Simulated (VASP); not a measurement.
Calculation: revPBE GGA, VASP's PBE PAW potentials (set 64) (plane waves; VASP).

The input files of a VASP run:

KPOINTS:
```
k-points along high-symmetry lines
15
Line-mode
Reciprocal
  0.000000   0.000000   0.000000 ! GAMMA
  0.500000   0.000000   0.500000 ! X

  0.500000   0.000000   0.500000 ! X
  0.625000   0.250000   0.625000 ! U

  0.375000   0.375000   0.750000 ! K
  0.000000   0.000000   0.000000 ! GAMMA

  0.000000   0.000000   0.000000 ! GAMMA
  0.500000   0.500000   0.500000 ! L

  0.500000   0.500000   0.500000 ! L
  0.500000   0.250000   0.750000 ! W

  0.500000   0.250000   0.750000 ! W
  0.500000   0.000000   0.500000 ! X
```

### POSCAR
```
K2S
1
    0.0000000000     3.7956527970     3.7956527970
    3.7956527970     0.0000000000     3.7956527970
    3.7956527970     3.7956527970     0.0000000000
K S
2 1
Direct
  0.2500000000   0.2500000000   0.2500000000
  0.7500000000   0.7500000000   0.7500000000
  0.0000000000   0.0000000000   0.0000000000
```

INCAR:
```
ALGO = Normal
EDIFF = 1E-7
ENCUT = 520
GGA = RE
ICHARG = 11
ISMEAR = 0
LASPH = T
LCHARG = F
LORBIT = 11
LREAL = F
LWAVE = F
NELM = 100
PREC = Accurate
SIGMA = 0.05
SYSTEM = K2S
```

POTCAR, in this order: K_sv S (PBE.64 set). Program: vasp_std. Read from the step before: CHGCAR.

The resulting files:

### OSZICAR
```
       N       E                     dE             d eps       ncg     rms          rms(c)
DAV:   1     0.154072394556E+03    0.15407E+03   -0.11188E+04  2880   0.128E+03
DAV:   2     0.583463617145E+01   -0.14824E+03   -0.14666E+03  2912   0.343E+02
DAV:   3    -0.839834846356E+01   -0.14233E+02   -0.14002E+02  5368   0.798E+01
DAV:   4    -0.881918007204E+01   -0.42083E+00   -0.42071E+00  4104   0.128E+01
DAV:   5    -0.883897201393E+01   -0.19792E-01   -0.19792E-01  4816   0.169E+00
DAV:   6    -0.883913733028E+01   -0.16532E-03   -0.16532E-03  4120   0.204E-01
DAV:   7    -0.883914190702E+01   -0.45767E-05   -0.45767E-05  4992   0.249E-02
DAV:   8    -0.883914200320E+01   -0.96178E-07   -0.96178E-07  4416   0.407E-03
   1 F= -.88391420E+01 E0= -.88391420E+01  d E =-.108627E-16
```

File OUTCAR:
```
 val. band max:       -0.4349657877   @ k =   0.5000   0.0000   0.5000

 cond. band min:       1.9864467436   @ k =   0.0000   0.0000   0.0000



 k-point     1 :       0.0000    0.0000    0.0000
  band No.  band energies     occupation
      1     -29.9325      2.00000
      2     -29.8736      2.00000
      3     -13.4668      2.00000
      4     -13.4668      2.00000
      5     -13.4668      2.00000
      6     -13.2812      2.00000
      7     -13.2812      2.00000
      8     -13.2812      2.00000
      9      -9.9817      2.00000
     10      -0.5663      2.00000
     11      -0.5663      2.00000
     12      -0.5663      2.00000
     13       1.9864      0.00000
     14       5.1022      0.00000
     15       5.1022      0.00000
     16       6.9071      0.00000

 k-point     2 :       0.0357    0.0000    0.0357
  band No.  band energies     occupation
      1     -29.9323      2.00000
      2     -29.8738      2.00000
      3     -13.4674      2.00000
      4     -13.4674      2.00000
      5     -13.4639      2.00000
      6     -13.2856      2.00000
      7     -13.2809      2.00000
      8     -13.2809      2.00000
      9      -9.9792      2.00000
     10      -0.5795      2.00000
     11      -0.5646      2.00000
     12      -0.5646      2.00000
     13       2.0213      0.00000
     14       5.0949      0.00000
     15       5.1117      0.00000
     16       6.9037      0.00000

 k-point     3 :       0.0714    0.0000    0.0714
  band No.  band energies     occupation
      1     -29.9315      2.00000
      2     -29.8745      2.00000
      3     -13.4691      2.00000
      4     -13.4691      2.00000
      5     -13.4554      2.00000
      6     -13.2984      2.00000
      7     -13.2799      2.00000
      8     -13.2799      2.00000
      9      -9.9720      2.00000
     10      -0.6165      2.00000
     11      -0.5594      2.00000
     12      -0.5594      2.00000
     13       2.1227      0.00000
     14       5.0695      0.00000
...
```

The density is held fixed in this step, so its total energy and stress have no physical meaning.

The compound is K2S in the antifluorite structure. It was relaxed first, which changed the volume by +8 %.
